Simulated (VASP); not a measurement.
A convergence study with VASP on CeO$_{2}$ (fluorite): a few settings are varied, all else stays as given below, so the limit is that of these other settings.

```
CeO2
1.0
    0.00000     2.70500     2.70500
    2.70500     0.00000     2.70500
    2.70500     2.70500     0.00000
Ce O
1 2
Cartesian
  0.00000   0.00000   0.00000
  1.35250   1.35250   1.35250
  4.05750   4.05750   4.05750
```

These are LDA (Ceperley-Alder, Perdew-Zunger), VASP's LDA PAW potentials (set 64) (plane waves; VASP) values and carry that method's errors. The last row used: 700 eV cut-off, 14×14×14 Γ-centred mesh, second-order Methfessel-Paxton smearing of 0.40 eV, potentials Ce O.

Gaps are read on the run's mesh, which can miss a band edge.

```json
[
 {"setting": "ISMEAR = -1, SIGMA = 0.01, 4×4×4 mesh", "E (eV/atom)": "-9.6166", "pressure (GPa)": "-5.25", "gap on the mesh (eV)": "1.874", "irreducible k-points": "8"},
 {"setting": "ISMEAR = -1, SIGMA = 0.1, 4×4×4 mesh", "E (eV/atom)": "-9.6166", "pressure (GPa)": "___", "gap on the mesh (eV)": "___", "irreducible k-points": "8"},
 {"setting": "ISMEAR = 0, SIGMA = 0.01, 4×4×4 mesh", "E (eV/atom)": "-9.6166", "pressure (GPa)": "-5.28", "gap on the mesh (eV)": "1.874", "irreducible k-points": "8"},
 {"setting": "ISMEAR = 0, SIGMA = 0.2, 4×4×4 mesh", "E (eV/atom)": "-9.6166", "pressure (GPa)": "-5.28", "gap on the mesh (eV)": "1.874", "irreducible k-points": "8"},
 {"setting": "ISMEAR = 1, SIGMA = 0.05, 4×4×4 mesh", "E (eV/atom)": "-9.6164", "pressure (GPa)": "-5.28", "gap on the mesh (eV)": "1.874", "irreducible k-points": "8"},
 {"setting": "ISMEAR = 1, SIGMA = 0.2, 4×4×4 mesh", "E (eV/atom)": "-9.6162", "pressure (GPa)": "-5.31", "gap on the mesh (eV)": "1.875", "irreducible k-points": "8"},
 {"setting": "ISMEAR = 2, SIGMA = 0.05, 4×4×4 mesh", "E (eV/atom)": "-9.6164", "pressure (GPa)": "-5.27", "gap on the mesh (eV)": "1.874", "irreducible k-points": "8"},
 {"setting": "ISMEAR = 2, SIGMA = 0.2, 4×4×4 mesh", "E (eV/atom)": "-9.6160", "pressure (GPa)": "-5.26", "gap on the mesh (eV)": "1.874", "irreducible k-points": "8"},
 {"setting": "ISMEAR = -1, SIGMA = 0.01, 8×8×8 mesh", "E (eV/atom)": "-9.6168", "pressure (GPa)": "-5.29", "gap on the mesh (eV)": "1.874", "irreducible k-points": "29"},
 {"setting": "ISMEAR = -1, SIGMA = 0.2, 8×8×8 mesh", "E (eV/atom)": "-9.6132", "pressure (GPa)": "-5.14", "gap on the mesh (eV)": "1.892", "irreducible k-points": "29"},
 {"setting": "ISMEAR = 0, SIGMA = 0.01, 8×8×8 mesh", "E (eV/atom)": "-9.6168", "pressure (GPa)": "-5.31", "gap on the mesh (eV)": "1.874", "irreducible k-points": "29"},
 {"setting": "ISMEAR = 0, SIGMA = 0.4, 8×8×8 mesh", "E (eV/atom)": "-9.6167", "pressure (GPa)": "-5.29", "gap on the mesh (eV)": "1.874", "irreducible k-points": "29"},
 {"setting": "ISMEAR = 1, SIGMA = 0.05, 8×8×8 mesh", "E (eV/atom)": "-9.6167", "pressure (GPa)": "-5.31", "gap on the mesh (eV)": "1.874", "irreducible k-points": "29"},
 {"setting": "ISMEAR = 1, SIGMA = 0.4, 8×8×8 mesh", "E (eV/atom)": "-9.6150", "pressure (GPa)": "-5.50", "gap on the mesh (eV)": "1.875", "irreducible k-points": "29"},
 {"setting": "ISMEAR = 2, SIGMA = 0.05, 8×8×8 mesh", "E (eV/atom)": "-9.6168", "pressure (GPa)": "-5.29", "gap on the mesh (eV)": "1.874", "irreducible k-points": "29"},
 {"setting": "ISMEAR = 2, SIGMA = 0.4, 8×8×8 mesh", "E (eV/atom)": "-9.6153", "pressure (GPa)": "-5.38", "gap on the mesh (eV)": "1.874", "irreducible k-points": "29"},
 {"setting": "ISMEAR = -1, SIGMA = 0.05, 14×14×14 mesh", "E (eV/atom)": "-9.6168", "pressure (GPa)": "-5.29", "gap on the mesh (eV)": "1.869", "irreducible k-points": "104"},
 {"setting": "ISMEAR = -1, SIGMA = 0.2, 14×14×14 mesh", "E (eV/atom)": "-9.6132", "pressure (GPa)": "-5.11", "gap on the mesh (eV)": "1.887", "irreducible k-points": "104"},
 {"setting": "ISMEAR = 0, SIGMA = 0.1, 14×14×14 mesh", "E (eV/atom)": "-9.6168", "pressure (GPa)": "-5.30", "gap on the mesh (eV)": "1.869", "irreducible k-points": "104"},
 {"setting": "ISMEAR = 0, SIGMA = 0.4, 14×14×14 mesh", "E (eV/atom)": "-9.6167", "pressure (GPa)": "-5.27", "gap on the mesh (eV)": "1.869", "irreducible k-points": "104"},
 {"setting": "ISMEAR = 1, SIGMA = 0.1, 14×14×14 mesh", "E (eV/atom)": "-9.6168", "pressure (GPa)": "-5.31", "gap on the mesh (eV)": "1.869", "irreducible k-points": "104"},
 {"setting": "ISMEAR = 1, SIGMA = 0.4, 14×14×14 mesh", "E (eV/atom)": "-9.6150", "pressure (GPa)": "-5.45", "gap on the mesh (eV)": "1.870", "irreducible k-points": "104"},
 {"setting": "ISMEAR = 2, SIGMA = 0.1, 14×14×14 mesh", "E (eV/atom)": "-9.6167", "pressure (GPa)": "-5.33", "gap on the mesh (eV)": "1.869", "irreducible k-points": "104"},
 {"setting": "ISMEAR = 2, SIGMA = 0.4, 14×14×14 mesh", "E (eV/atom)": "-9.6154", "pressure (GPa)": "-5.38", "gap on the mesh (eV)": "1.868", "irreducible k-points": "104"}
]
```

Question: Some entries are withheld; supply them.

Answer: 
- ISMEAR = -1, SIGMA = 0.1, 4×4×4 mesh, pressure (GPa): -5.24
- ISMEAR = -1, SIGMA = 0.1, 4×4×4 mesh, gap on the mesh (eV): 1.873

Left out are rungs that failed or repeat a setting and relaxations that didn't move; long series are thinned to 24 rows.

The compound is CeO2 in the fluorite structure. The cell was not relaxed at this level. The run is not spin-polarised, so no magnetic state was tried.
